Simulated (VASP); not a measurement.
Here is the system:

```xyz
1
Lattice="-0.0382 1.9115 1.9115 1.8733 0.0000 1.8733 1.9115 1.9115 -0.0382" Properties=species:S:1:pos:R:3 pbc="T T T"
Rh     0.0000     0.0000     0.0000
```

All values below come from PBE GGA, VASP's PBE PAW potentials (set 64) (plane waves; VASP). Settings: 480 eV cut-off, 16×16×16 Γ-centred mesh, first-order Methfessel-Paxton smearing of 0.10 eV, potentials Rh_pv.

**Question.** Estimate the energy per atom (σ→0), pressure, band gap (on the k-mesh) with the smallest direct gap where there is one.

**Answer.** 
```json
{
 "band gap (on the k-mesh)": "none (metal, semimetal or under 0.01 eV)",
 "energy per atom (σ→0)": "-7.244 eV/atom",
 "pressure": "2.00 GPa"
}
```

The compound is Rh in the fcc structure. This cell was strained or had an atom moved on purpose.
